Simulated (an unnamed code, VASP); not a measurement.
# Ni8O (O/Ni(111)) in two plane-wave programs

Aim: how closely do two programs agree when they are given the same cell, functional and k mesh? Of the first pair: The structure shown is the start of the unnamed-code relaxation below; VASP solves that cell, so the two are compared at the walk's first step.

Calculated with the unnamed code; plane waves, with VASP 6.6.1 beside it; PBE.

## 1. The starting structure

The cell holds 18 atoms: 16 Ni and 2 O. Cell: a = 4.978 Å, b = 4.978 Å, c = 25.391 Å, α = 90.0°, β = 90.0°, γ = 60.0°. Vacuum lies along c.

## 2. The unnamed code: relaxation, PBE

The unnamed code runs on its default PAW (the set named soft_2) files.

The two programs are compared at the cell with which this relaxation starts, whose forces are those of its first step.

Contents of input.yaml:

```yaml
crystal:
  lattice:
    - [4.9780317395, 0.0, 0.0]
    - [2.4890158698, 4.3111019473, 0.0]
    - [0.0, 0.0, 25.3914173362]
  atoms:
    - { symbol: Ni, position: [0.0, 0.0, 0.3544504775], spin: 0.7 }
    - { symbol: Ni, position: [0.1666666667, 0.1666666667, 0.4344882682], spin: 0.72 }
    - { symbol: Ni, position: [0.3333333333, 0.3333333333, 0.5142598816], spin: 0.72 }
    - { symbol: Ni, position: [0.0, 0.0, 0.5932306194], spin: 0.7 }
    - { symbol: Ni, position: [0.0, 0.5, 0.3544504775], spin: 0.7 }
    - { symbol: Ni, position: [0.1666666667, 0.6666666667, 0.4344882682], spin: 0.72 }
    - { symbol: Ni, position: [0.3333333333, 0.8333333333, 0.5142598816], spin: 0.72 }
    - { symbol: Ni, position: [0.0, 0.5, 0.5932306194], spin: 0.7 }
    - { symbol: Ni, position: [0.5, 0.0, 0.3544504775], spin: 0.7 }
    - { symbol: Ni, position: [0.6666666667, 0.1666666667, 0.4344882682], spin: 0.72 }
    - { symbol: Ni, position: [0.8333333333, 0.3333333333, 0.5142598816], spin: 0.72 }
    - { symbol: Ni, position: [0.5, 0.0, 0.5932306194], spin: 0.7 }
    - { symbol: Ni, position: [0.5, 0.5, 0.3544504775], spin: 0.7 }
    - { symbol: Ni, position: [0.6666666667, 0.6666666667, 0.4344882682], spin: 0.72 }
    - { symbol: Ni, position: [0.8333333333, 0.8333333333, 0.5142598816], spin: 0.72 }
    - { symbol: Ni, position: [0.5, 0.5, 0.5932306194], spin: 0.7 }
    - { symbol: O, position: [0.1666666667, 0.1666666667, 0.6455495225] }
    - { symbol: O, position: [0.6666666667, 0.1666666667, 0.6455495225] }
magnetization:
  spin_polarized: true
kpoints:
  mp_grid: { grid: [6, 6, 1] }
hamiltonian:
  xc: pbe
scf:
  occupations: { method: fermi_dirac, width: 0.1 }
  convergence: { dr2_threshold: 1.0e-08 }
efield:
  axis: 3
  dipole_correction: true
  ramp_position: 0.97
  ramp_width: 0.06
relax:
  f_tol: 0.02
  max_steps: 60
  constraints: [{ sites: [0, 1, 4, 5, 8, 9, 12, 13] }]
output:
  dos: { projected: true, e_range: [-8, 4] }
  write_potential: true
  write_density: true
  volumetric_format: npy
  elf: true
```

On the command line:

```console
$ dft run input.yaml --threads 4 --pin off --max-ram 16384MiB --backend cpu --events-out ev --progress --plain --runs-dir out
```

Numbers of over 12 decimals in the logs are rounded to 6 here.

The program printed:

```text
Engine: dft, aarch64-unknown-linux-gnu
Pseudopotentials: kind: paw
Pseudopotential: Ni, paw, valence charge 18, recommended cutoff 420 eV (normal), Ni.paw
Pseudopotential: O, paw, valence charge 6, recommended cutoff 420 eV (normal), O.paw
Functional definition: PBE
  parameter kappa = 0.804
  parameter beta = 0.066725
  exchange = pbe_x(kappa = kappa, mu = beta*pi^2/3)
  correlation = pbe_c(beta = beta)
Crystal: 18 atoms, lattice volume = 544.920 Å³
Basis set: ecut = 420 eV, 10639 PW (Γ), exchange–correlation on 72×72×360 points (8 copies of the dense FFT grid, shifted against one another)
Bands: 187, of which v1, the nominal top of the filled ones, is band 150 counted from 1 (149 counted from 0)
Symmetry: 4 space group operations
k-points: 13 of 36 (time reversal used)
Non-local potential: Ni, projectors of the file, l = 0: 3, l = 1: 2, l = 2: 3, l = 3: 1
Non-local potential: O, projectors of the file, l = 0: 2, l = 1: 2, l = 2: 1
PAW form: soft (Blöchl's): semilocal exchange-correlation on the pseudo side does not see the compensation charge
PAW one-centre angular grid: Ni, 590 points (default); XC on 64 Gauss nodes
PAW one-centre angular grid: O, 110 points (default); XC on 64 Gauss nodes
Initial density: superposition of atomic densities (neutral atoms: chi_scale 0, normalization atom)
Starting moments: Σ|m| = 11.36 μB on 16 of 18 sites
Initial wavefunctions: pseudopotential atomic-orbital guess
Functional: x = pbe(κ = 0.804, μ = 0.219515), c = pbe(β = 0.066725)
SCF iter   1: F=—  HF=-94551.578603 eV  |F-HF|=—  |Δ(HF+E_count)|=         —  Δρ=4.12e-2 (↑2.39e-2 ↓4.12e-2)  dr2=2.29e1  dr2_m=1.55e0  M=12.702 μB ∫|m|=13.270 μB  β_m=1.00  ethr=3.10e-3  p=-0.000 e·Å  D=-7.56e-7 V/Å  ΔV_dip=0.00 eV  dr2_dipole=4.56e0  V_vac-E_F(+/−)=7.40/7.40 eV  ⟨swp⟩=8.8  Hψ=23655  notcnv=0  defer=317
Mixer restart at iter 1: flushing history
efield: sawtooth ramp at fractional position 0.9700 (set: `efield.ramp_position`, or a place that a band, a saddle search or an elastic batch's reference lends), width 0.0600; the density the first Hamiltonian is built on has a dipole p = -0.000 e·Å; the dipole correction subtracts the counter field D = -7.56e-7 V/Å, which shifts the + side's vacuum level by +0.00 eV against the − side's; the planar-averaged density in the ramp window peaks in size at 7.8e-6 e/Å³
preconditioner: auto → LDOS  [metal: Δε(μ)=0.007 eV  Ē_g=7.811 eV  σ=0.100 eV  W_gap=0.02  n_scr=120 (ndim 8)  ℏωp=20.9 eV  f_vac=0.607  D(μ)=31.75/eV (n_scr^D=332)]
spin=Collinear: LDOS preconditioning applied to the charge; magnetization (m = ρ↑ − ρ↓) channel mixes plain (no charge-response kernel on spin).
SCF iter   2: F=—  HF=-94553.156930 eV  |F-HF|=—  |Δ(HF+E_count)|=    1.58e0  Δρ=1.97e-2 (↑1.97e-2 ↓1.81e-2)  dr2=1.44e1  dr2_m=7.18e-2  M=12.794 μB ∫|m|=13.913 μB  β_m=0.33  ethr=3.10e-3  p=-0.047 e·Å  D=-1.57e-2 V/Å  ΔV_dip=0.40 eV  dr2_dipole=3.77e0  V_vac-E_F(+/−)=6.96/6.56 eV  ⟨swp⟩=2.0  Hψ=7787  notcnv=0  defer=447
density mixer auto → msr1: a metal under ldos (density of states about μ 3.74 of a free-electron gas's, 120 screened modes)
SCF iter   3: F=—  HF=-94558.251185 eV  |F-HF|=—  |Δ(HF+E_count)|=    5.09e0  Δρ=1.41e-2 (↑1.41e-2 ↓1.24e-2)  dr2=9.01e0  dr2_m=3.19e-2  M=12.798 μB ∫|m|=14.015 μB  β_m=0.53  ethr=3.10e-3  p=-0.094 e·Å  D=-3.12e-2 V/Å  ΔV_dip=0.79 eV  dr2_dipole=2.38e0  V_vac-E_F(+/−)=6.84/6.05 eV  ⟨swp⟩=2.0  Hψ=5324  notcnv=0  defer=445
SCF iter   4: F=—  HF=-94563.186813 eV  |F-HF|=—  |Δ(HF+E_count)|=    4.94e0  Δρ=6.22e-3 (↑4.53e-3 ↓6.22e-3)  dr2=1.28e-1  dr2_m=1.06e-1  M=12.087 μB ∫|m|=13.746 μB  β_m=0.58  ethr=3.00e-3  p=-0.216 e·Å  D=-7.18e-2 V/Å  ΔV_dip=1.82 eV  dr2_dipole=8.55e-3  V_vac-E_F(+/−)=7.03/5.21 eV  ⟨swp⟩=2.7  Hψ=6834  notcnv=0  defer=454
SCF iter   5: F=—  HF=-94563.460464 eV  |F-HF|=—  |Δ(HF+E_count)|=         —  Δρ=1.08e-2 (↑7.43e-3 ↓1.08e-2)  dr2=1.40e-1  dr2_m=3.80e-1  M=11.059 μB ∫|m|=12.561 μB  β_m=0.58  ethr=4.25e-5  p=-0.228 e·Å  D=-7.58e-2 V/Å  ΔV_dip=1.92 eV  dr2_dipole=7.91e-5  V_vac-E_F(+/−)=7.13/5.21 eV  ⟨swp⟩=2.8  Hψ=9094  notcnv=0  defer=460
SCF iter   6: F=—  HF=-94563.373589 eV  |F-HF|=—  |Δ(HF+E_count)|=   8.69e-2  Δρ=6.92e-3 (↑5.11e-3 ↓6.92e-3)  dr2=2.99e-1  dr2_m=8.64e-2  M=10.871 μB ∫|m|=12.249 μB  β_m=0.76  ethr=4.25e-5  p=-0.225 e·Å  D=-7.46e-2 V/Å  ΔV_dip=1.89 eV  dr2_dipole=2.22e-2  V_vac-E_F(+/−)=7.12/5.23 eV  ⟨swp⟩=2.0  Hψ=7446  notcnv=0  defer=460
SCF iter   7: F=—  HF=-94563.535293 eV  |F-HF|=—  |Δ(HF+E_count)|=   1.62e-1  Δρ=2.20e-3 (↑1.73e-3 ↓2.20e-3)  dr2=4.76e-2  dr2_m=8.70e-3  M=10.750 μB ∫|m|=12.090 μB  β_m=0.81  ethr=4.25e-5  p=-0.229 e·Å  D=-7.60e-2 V/Å  ΔV_dip=1.93 eV  dr2_dipole=3.72e-4  V_vac-E_F(+/−)=7.11/5.18 eV  ⟨swp⟩=2.1  Hψ=9158  notcnv=0  defer=463
[...]
k-point 1 ↑: bands = [... 146 lower, 1.7607, 1.7732, 1.7741, 1.7938, 1.7941, 1.8150, 2.0563, 2.3247, ... 33 higher]
  k-point 2 ↑: bands = [... 146 lower, 1.6320, 1.6906, 1.6957, 1.7500, 1.7575, 1.7963, 1.9312, 2.1879, ... 33 higher]
  k-point 12 ↓: bands = [... 146 lower, 2.3050, 2.3393, 2.4271, 2.4593, 2.5166, 2.5345, 2.6038, 2.7034, ... 33 higher]
--- Relaxed structure (5 steps of the walk, 5 accepted, 0 SCFs on fresh bases) ---
  F+E_penalty+E_count = -94564.43716234 eV   max|allowed force component| = 6.956e-3 eV/Å
  atoms:
    - { symbol: Ni, position: [-4.240435163588616e-18, 0, 0.354450] }
    - { symbol: Ni, position: [0.166667, 0.166667, 0.434488] }
    - { symbol: Ni, position: [0.334448, 0.331104, 0.513295] }
    - { symbol: Ni, position: [0.010397, -0.020793, 0.598497] }
    - { symbol: Ni, position: [0.0, 0.500000, 0.354450] }
    - { symbol: Ni, position: [0.166667, 0.666667, 0.434488] }
    - { symbol: Ni, position: [0.334181, 0.831639, 0.515220] }
    - { symbol: Ni, position: [0.00152407, 0.496952, 0.593580] }
    - { symbol: Ni, position: [0.500000, 0, 0.354450] }
    - { symbol: Ni, position: [0.66666666665, 0.1666666667, 0.434488] }
    - { symbol: Ni, position: [0.834448, 0.331104, 0.513295] }
    - { symbol: Ni, position: [0.510397, -0.020793, 0.598497] }
    - { symbol: Ni, position: [0.5, 0.500000, 0.354450] }
    - { symbol: Ni, position: [0.666667, 0.666667, 0.434488] }
    - { symbol: Ni, position: [0.834181, 0.831639, 0.515220] }
    - { symbol: Ni, position: [0.501524, 0.496952, 0.593580] }
    - { symbol: O, position: [0.163690, 0.172620, 0.638330] }
    - { symbol: O, position: [0.663690, 0.172620, 0.638330] }
```

Run time: 14 min. Hardware: 4 threads of Arm Neoverse V1, shared host; peak memory 3.8 GiB.

In the SCF lines HF is the Harris–Foulkes energy and dr2 the Hartree energy of the density residual, in eV; the loop may stop once dr2 is under the threshold and the program's other checks hold. Hψ counts applications of the Hamiltonian.

(Continued in part 2 of 3.)

[Lines on the potential files, build, host, timing and source positions are cut from VASP's logs without a mark.]

[Logs are printed without paths, hosts, clocks, repeated set-up lines and the standing remarks that a program may print on its own settings, such as how far it seeks lower states.]

[Hosts, paths, dates, database ids (printed as entryN), source tags and the programs' standing remarks are cut or masked in the printed files.]

[VASP runs that did not converge can be left out without a line of their own.]
